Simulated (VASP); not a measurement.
Here is the system:

```yaml
crystal:
  lattice:
    - [0.00000, 2.12439, 2.12439]
    - [2.12439, 0.00000, 2.12439]
    - [2.12439, 2.12439, 0.00000]
  atoms:
    - { symbol: Ti, position: [0.00000, 0.00000, 0.00000] }
    - { symbol: N, position: [0.50000, 0.50000, 0.50000] }
```

The numbers are results of PBE GGA, VASP's PBE PAW potentials (set 64) (plane waves; VASP), not measurements. Settings: 600 eV cut-off, 14×14×14 Γ-centred mesh, first-order Methfessel-Paxton smearing of 0.10 eV, potentials Ti_sv N.

Stress in GPa, positive for a compressed cell; the cube axes lie along x, y and z, and the ions stay on their sites.

| strain | σxx | σyy | σzz |
|---|---|---|---|
| none | -0.03 | -0.03 | -0.03 |
| εxx = -2.0 %, εzz = -2.0 % | 16.02 | 5.22 | 16.02 |
| εxx = -1.5 %, εzz = -1.5 % | 11.61 | 3.89 | 11.61 |
| εxx = -2.0 %, εyy = -2.0 % | 16.02 | 16.02 | 5.22 |
| εyy = +1.0 %, εzz = +1.0 % | -2.52 | -6.60 | -6.60 |

Fit C11 and C12 to these rows, and predict the stress for εyy = +4.0 %, εzz = +4.0 %.

Least squares on Δσ_i = −C11 ε_i − C12 (ε_j + ε_k) over all components shown gives C11 = 654 GPa and C12 = 131 GPa, and so σxx, σyy, σzz = -10.47, -31.40, -31.40 GPa. The run gave -10.01, -21.45, -21.45 GPa; the difference is mostly non-linear: the crystal stiffens when compressed and softens when stretched. Three of the four strained rows are compressed, so the fitted C11 is an average over these strains and lies above the elastic constant at zero strain.

Left out are shears, moved atoms, failed runs and, from the fit, strains over 2.5 %.

The compound is TiN in the rock salt structure. The electron count is odd and the run is not spin-polarised, which forces a metal.
